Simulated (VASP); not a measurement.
Computed with PBEsol GGA, VASP's PBE PAW potentials (set 64) (plane waves; VASP 6.6.1).

VASP input:

### POSCAR
```
CaO
1
    0.0000000000     2.3880329525     2.3880329525
    2.3880329525     0.0000000000     2.3880329525
    2.3880329525     2.3880329525     0.0000000000
Ca O
1 1
Direct
  0.0104688673   0.0104688673  -0.0104688673
  0.5000000000   0.5000000000   0.5000000000
```

**KPOINTS**
```
Automatic
0
G
 10 10 10
0 0 0
```

### INCAR
```
! general
SYSTEM = CaO
PREC   = Accurate
ENCUT  = 600
LREAL  = F
LASPH  = T

! electronic loop
EDIFF  = 1E-7
NELM   = 100
ALGO   = Normal

! smearing
ISMEAR = 0
SIGMA  = 0.05

! functional
GGA    = PS

! ions
ISIF   = 2

! output
LWAVE  = F
LCHARG = F
```

POTCAR, in this order: Ca_sv O (PBE.64 set). Program: vasp_std.

What VASP printed:

### OSZICAR
```
       N       E                     dE             d eps       ncg     rms          rms(c)
DAV:   1     0.138477077789E+03    0.13848E+03   -0.94116E+03  2448   0.152E+03
DAV:   2    -0.779832561656E+01   -0.14628E+03   -0.13922E+03  2844   0.359E+02
DAV:   3    -0.146706089982E+02   -0.68723E+01   -0.68180E+01  3104   0.805E+01
DAV:   4    -0.149292167452E+02   -0.25861E+00   -0.25830E+00  3584   0.137E+01
DAV:   5    -0.149320206376E+02   -0.28039E-02   -0.28037E-02  3036   0.159E+00    0.807E+00
DAV:   6    -0.134776652984E+02    0.14544E+01   -0.74637E+00  2872   0.261E+01    0.357E+00
DAV:   7    -0.134232746335E+02    0.54391E-01   -0.63257E-01  3400   0.802E+00    0.170E+00
DAV:   8    -0.134114739206E+02    0.11801E-01   -0.72548E-02  2652   0.308E+00    0.389E-01
DAV:   9    -0.134094680636E+02    0.20059E-02   -0.20126E-02  3124   0.117E+00    0.133E-01
DAV:  10    -0.134096909720E+02   -0.22291E-03   -0.18014E-03  2668   0.474E-01    0.223E-02
DAV:  11    -0.134097018977E+02   -0.10926E-04   -0.15172E-04  3440   0.120E-01    0.164E-02
DAV:  12    -0.134096980364E+02    0.38613E-05   -0.13822E-05  2940   0.445E-02    0.388E-03
DAV:  13    -0.134096979326E+02    0.10372E-06   -0.21868E-06  3292   0.126E-02    0.554E-04
DAV:  14    -0.134096979352E+02   -0.25648E-08   -0.74368E-08  1712   0.344E-03
   1 F= -.13409698E+02 E0= -.13409698E+02  d E =-.948486E-12
```

### OUTCAR
```
------------------------ aborting loop because EDIFF is reached ----------------------------------------
  FORCE on cell =-STRESS in cart. coord.  units (eV):
  Direction    XX          YY          ZZ          XY          YZ          ZX
  --------------------------------------------------------------------------------------
  Total       -0.0197078     -0.0197078      0.0513685      0.0000000     -0.0000000      0.0000000
  in kB       -1.1593073     -1.1593073      3.0217389      0.0000000     -0.0000000      0.0000000
  external PRESSURE =       0.2343748 kB  Pullay stress =       0.0000000 kB
  volume of cell :       27.24
      direct lattice vectors                 reciprocal lattice vectors
     0.000000000  2.388032953  2.388032953    -0.209377345  0.209377345  0.209377345
     2.388032953  0.000000000  2.388032953     0.209377345 -0.209377345  0.209377345
     2.388032953  2.388032953  0.000000000     0.209377345  0.209377345 -0.209377345
 POSITION                                       TOTAL-FORCE (eV/Angst)
 -----------------------------------------------------------------------------------
      2.38803      2.38803      0.05000         0.000000      0.000000     -0.162518
      2.38803      2.38803      2.38803         0.000000      0.000000      0.162518
 -----------------------------------------------------------------------------------
    total drift:                                0.000000      0.000000     -0.000062
  FREE ENERGIE OF THE ION-ELECTRON SYSTEM (eV)
  ---------------------------------------------------
  free  energy   TOTEN  =       -13.4096979352 eV

  energy  without entropy=      -13.4096979352  energy(sigma->0) =      -13.40969794
```
(Selected blocks of OUTCAR.)

The compound is CaO in the rock salt structure. This cell was strained or had an atom moved on purpose.
